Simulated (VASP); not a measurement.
Data:

```
Ni
1.0
    0.00000     1.68608     1.75634
    1.68608     0.00000     1.75634
    1.68608     1.68608     0.00000
Ni
1
Direct
  0.00000   0.00000   0.00000
```
Starting moments (μB, in the order of the record's atoms Ni): 0.6.

Level of theory: PBE GGA, VASP's PBE PAW potentials (set 64) (plane waves; VASP). Settings: 480 eV cut-off, 16×16×16 Γ-centred mesh, first-order Methfessel-Paxton smearing of 0.10 eV, potentials Ni.

Q: Give the stress tensor in GPa (positive for a compressed cell).

A: 
```
22.96   0.00   0.00
 0.00  22.96   0.00
 0.00   0.00  16.11
```
The pressure is its mean diagonal, 20.68 GPa.

The compound is Ni in the fcc structure. This cell was strained or had an atom moved on purpose.
